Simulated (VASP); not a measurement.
**MgZn₃S₄ (space group P-43m): computed properties**

Level of theory: PBEsol GGA, VASP's PBE PAW potentials (set 64) (plane waves; VASP).

| Property | Result |
|---|---|
| space group | P-43m (215) |
| cell | a = 5.426 Å, b = 5.426 Å, c = 5.426 Å, α = 90.00°, β = 90.00°, γ = 90.00° |
| volume per atom | 19.97 Å³/atom |
| band gap (over mesh and band path) | 2.31 eV |
| smallest direct gap (over mesh and band path) | 2.31 eV |
| band-edge character | direct, Γ to Γ |
| density | 3.62 g/cm³ |
| optical Γ-point spectrum (without LO–TO splitting) | 81 (×3), 96 (×3), 228 (×3), 282 (×3), 298 (×3), 313.08 (×2), 313.13 (×1), 366 (×3) cm⁻¹ |

```cif
data_MgS4Zn3
_chemical_formula_sum 'Mg1 Zn3 S4'
_space_group_name_H-M_alt 'P 1'
_space_group_IT_number 1
_cell_length_a 5.42647
_cell_length_b 5.42647
_cell_length_c 5.42647
_cell_angle_alpha 90.000
_cell_angle_beta 90.000
_cell_angle_gamma 90.000
loop_
_space_group_symop_operation_xyz
  'x, y, z'
loop_
_atom_site_label
_atom_site_type_symbol
_atom_site_fract_x
_atom_site_fract_y
_atom_site_fract_z
_atom_site_occupancy
Mg1 Mg 0.50000 0.50000 0.50000 1
Zn1 Zn 0.00000 0.00000 0.50000 1
Zn2 Zn 0.50000 0.00000 0.00000 1
Zn3 Zn 0.00000 0.50000 0.00000 1
S1 S 0.75686 0.75686 0.24314 1
S2 S 0.75686 0.24314 0.75686 1
S3 S 0.24314 0.24314 0.24314 1
S4 S 0.24314 0.75686 0.75686 1
```

The structure comes from a computed database's MgZn3S4 entry (P-43m); how it stands against other phases isn't given here. It was relaxed first. Symmetry was kept, so distortions that lower it aren't found.
